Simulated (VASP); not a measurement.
Output of a VASP run:

OUTCAR:
```
 ion  position               nearest neighbor table
   1  0.000  0.000  0.000-   2 2.87   2 2.87   2 2.87   2 2.87   2 2.87   2 2.87   2 2.87   2 2.87
  LATTYP: Found a simple cubic cell.
 ALAT       =     3.3188732598
 Subroutine PRICEL returns:
 Original cell was already a primitive cell.
 Subroutine GETGRP returns: Found 48 space group operations
The static configuration has the point symmetry O_h .
The dynamic configuration has the point symmetry O_h .
 Subroutine INISYM returns: Found 48 space group operations
 Subroutine IBZKPT returns following result:
 Found     56 irreducible k-points:

 Following reciprocal coordinates:
            Coordinates               Weight
  0.000000  0.000000  0.000000      1.000000
  0.090909  0.000000  0.000000      6.000000
  0.181818  0.000000  0.000000      6.000000
  0.272727  0.000000  0.000000      6.000000
  0.363636  0.000000  0.000000      6.000000
  0.454545  0.000000  0.000000      6.000000
  0.090909  0.090909  0.000000     12.000000
  0.181818  0.090909  0.000000     24.000000
  0.272727  0.090909  0.000000     24.000000
  0.363636  0.090909  0.000000     24.000000
  0.454545  0.090909  0.000000     24.000000
  0.181818  0.181818  0.000000     12.000000
  0.272727  0.181818  0.000000     24.000000
  0.363636  0.181818  0.000000     24.000000
  0.454545  0.181818  0.000000     24.000000
  0.272727  0.272727  0.000000     12.000000
  0.363636  0.272727  0.000000     24.000000
  0.454545  0.272727  0.000000     24.000000
  0.363636  0.363636  0.000000     12.000000
  0.454545  0.363636  0.000000     24.000000
  0.454545  0.454545  0.000000     12.000000
  0.090909  0.090909  0.090909      8.000000
  0.181818  0.090909  0.090909     24.000000
  0.272727  0.090909  0.090909     24.000000
  0.363636  0.090909  0.090909     24.000000
  0.454545  0.090909  0.090909     24.000000
  0.181818  0.181818  0.090909     24.000000
  0.272727  0.181818  0.090909     48.000000
  0.363636  0.181818  0.090909     48.000000
  0.454545  0.181818  0.090909     48.000000
  0.272727  0.272727  0.090909     24.000000
  0.363636  0.272727  0.090909     48.000000
  0.454545  0.272727  0.090909     48.000000
  0.363636  0.363636  0.090909     24.000000
  0.454545  0.363636  0.090909     48.000000
  0.454545  0.454545  0.090909     24.000000
  0.181818  0.181818  0.181818      8.000000
  0.272727  0.181818  0.181818     24.000000
  0.363636  0.181818  0.181818     24.000000
  0.454545  0.181818  0.181818     24.000000
   k-points           NKPTS =     56   k-points in BZ     NKDIM =     56   number of bands    NBANDS=     14
   number of dos      NEDOS =    301   number of ions     NIONS =      2
   total plane-waves  NPLWV =  13824
   dimension x,y,z NGX =    24 NGY =   24 NGZ =   24
   dimension x,y,z NGXF=    48 NGYF=   48 NGZF=   48
   ions per type =               1   1
   PREC   = accura    normal or accurate (medium, high low for compatibility)
   ISTART =      0    job   : 0-new  1-cont  2-samecut
   ICHARG =      2    charge: 1-file 2-atom 10-const
   ISPIN  =      1    spin polarized calculation?
   LNONCOLLINEAR =      F non collinear calculations
   LSORBIT =      F    spin-orbit coupling
   INIWAV =      1    electr: 0-lowe 1-rand  2-diag
   ENCUT  =  500.0 eV  36.75 Ry    6.06 a.u.   6.05  6.05  6.05*2*pi/ulx,y,z
   NELM   =    100;   NELMIN=  2; NELMDL= -5     # of ELM steps
   EDIFF  = 0.1E-05   stopping-criterion for ELM
   LREAL  =      F    real-space projection
   NLSPLINE    = F    spline interpolate recip. space projectors
   LMAXMIX     =    4 max onsite mixed and CHGCAR
   VOSKOWN=      0    Vosko Wilk Nusair interpolation
   EDIFFG = -.2E-01   stopping-criterion for IOM
   NSW    =     40    number of steps for IOM
   NBLOCK =      1;   KBLOCK =     40    inner block; outer block
   IBRION =      2    ionic relax: 0-MD 1-quasi-New 2-CG
   NFREE  =      1    steps in history (QN), initial steepest desc. (CG)
...
```

### OSZICAR
```
       N       E                     dE             d eps       ncg     rms          rms(c)
DAV:   1     0.100172902210E+03    0.10017E+03   -0.10425E+04  1640   0.129E+03
DAV:   2    -0.245899972050E+01   -0.10263E+03   -0.99634E+02  2006   0.274E+02
DAV:   3    -0.551167578146E+01   -0.30527E+01   -0.30498E+01  1754   0.441E+01
DAV:   4    -0.553069362348E+01   -0.19018E-01   -0.19017E-01  1886   0.404E+00
DAV:   5    -0.553089279052E+01   -0.19917E-03   -0.19917E-03  1874   0.395E-01    0.104E+01
DAV:   6    -0.537891170594E+01    0.15198E+00   -0.31468E-01  1694   0.495E+00    0.638E+00
DAV:   7    -0.537045833306E+01    0.84534E-02   -0.99872E-02  1784   0.243E+00    0.178E+00
DAV:   8    -0.536845294957E+01    0.20054E-02   -0.16949E-02  1646   0.118E+00    0.126E-01
DAV:   9    -0.536842355386E+01    0.29396E-04   -0.76094E-04  1778   0.263E-01    0.553E-02
DAV:  10    -0.536842104877E+01    0.25051E-05   -0.17725E-04  1746   0.120E-01    0.221E-02
DAV:  11    -0.536841881015E+01    0.22386E-05   -0.23492E-05  1706   0.430E-02    0.103E-02
DAV:  12    -0.536841877180E+01    0.38348E-07   -0.14706E-06  1276   0.123E-02
   1 F= 0.14767266E+01 E0= 0.14766907E+01  d E =0.147673E+01
       N       E                     dE             d eps       ncg     rms          rms(c)
DAV:   1    -0.540502059879E+01   -0.36602E-01   -0.76744E-02  1580   0.277E+00    0.371E-01
DAV:   2    -0.540160469973E+01    0.34159E-02   -0.64582E-03  1604   0.799E-01    0.146E-01
DAV:   3    -0.540106885593E+01    0.53584E-03   -0.19680E-03  1586   0.444E-01    0.108E-01
DAV:   4    -0.540105773731E+01    0.11119E-04   -0.52850E-05  1724   0.651E-02    0.287E-02
DAV:   5    -0.540105494985E+01    0.27875E-05   -0.77271E-06  1850   0.305E-02    0.573E-03
DAV:   6    -0.540105479967E+01    0.15018E-06   -0.38110E-07   838   0.602E-03
   2 F= 0.14768242E+01 E0= 0.14767900E+01  d E =0.976053E-04
       N       E                     dE             d eps       ncg     rms          rms(c)
DAV:   1    -0.538228678356E+01    0.18768E-01   -0.30010E-02  1580   0.173E+00    0.233E-01
DAV:   2    -0.538094153665E+01    0.13452E-02   -0.25447E-03  1592   0.506E-01    0.912E-02
DAV:   3    -0.538073377809E+01    0.20776E-03   -0.76821E-04  1580   0.278E-01    0.664E-02
DAV:   4    -0.538073491094E+01   -0.11328E-05   -0.20888E-05  1712   0.410E-02    0.174E-02
DAV:   5    -0.538073556064E+01   -0.64971E-06   -0.28495E-06  1616   0.186E-02
   3 F= 0.14766689E+01 E0= 0.14766338E+01  d E =-.576786E-04
```

**OUTCAR**
```
------------------------ aborting loop because EDIFF is reached ----------------------------------------
  FORCE on cell =-STRESS in cart. coord.  units (eV):
  Direction    XX          YY          ZZ          XY          YZ          ZX
  --------------------------------------------------------------------------------------
  Total        6.8600059      6.8600059      6.8600059      0.0000000     -0.0000000     -0.0000000
  in kB      300.1138054    300.1138054    300.1138054      0.0000000     -0.0000000     -0.0000000
  external PRESSURE =       0.1138054 kB  Pullay stress =     300.0000000 kB
  volume of cell :       36.62
      direct lattice vectors                 reciprocal lattice vectors
     3.320853357 -0.000000000 -0.000000000     0.301127419  0.000000000  0.000000000
     0.000000000  3.320853357 -0.000000000     0.000000000  0.301127419  0.000000000
    -0.000000000  0.000000000  3.320853357     0.000000000  0.000000000  0.301127419
  FREE ENERGIE OF THE ION-ELECTRON SYSTEM (eV)
  ---------------------------------------------------
  free  energy   TOTEN  =        -5.3807355606 eV

  energy  without entropy=       -5.3808410900  energy(sigma->0) =       -5.38077074
  enthalpy is  TOTEN    =         1.4766689306 eV   P V=        6.8574044912

 reached required accuracy - stopping structural energy minimisation
```
(Selected blocks of OUTCAR.)

### POSCAR
```
TlCl
1
    3.3188732598    -0.0000000000     0.0000000000
    0.0000000000     3.3188732598    -0.0000000000
   -0.0000000000     0.0000000000     3.3188732598
Tl Cl
1 1
Direct
  0.0000000000   0.0000000000   0.0000000000
  0.5000000000   0.5000000000   0.5000000000
```

### Question
Reconstruct the remaining input files.

### Answer
Several could match; the one computed here: the input of the run itself, PBEsol GGA, plane waves, VASP's PBE PAW potentials (set 64).

### INCAR
```
ALGO  =  Normal
EDIFF  =  1E-6
EDIFFG  =  -0.02
ENCUT  =  500
GGA  =  PS
IBRION  =  2
ISIF  =  3
ISMEAR  =  1
LASPH  =  .True.
LCHARG  =  .False.
LMAXMIX  =  4
LREAL  =  .False.
LWAVE  =  .False.
NELM  =  100
NSW  =  40
PREC  =  Accurate
PSTRESS  =  300
SIGMA  =  0.1
SYSTEM  =  TlCl
```

KPOINTS:
```
Automatic mesh
0
Gamma
11 11 11
0 0 0
```

POTCAR, in this order: Tl_d Cl (PBE.64 set). Program: vasp_std.

The compound is TlCl in the CsCl type structure. This run relaxes it under an external pressure of 30 GPa. Symmetry was kept, so distortions that lower it aren't found.
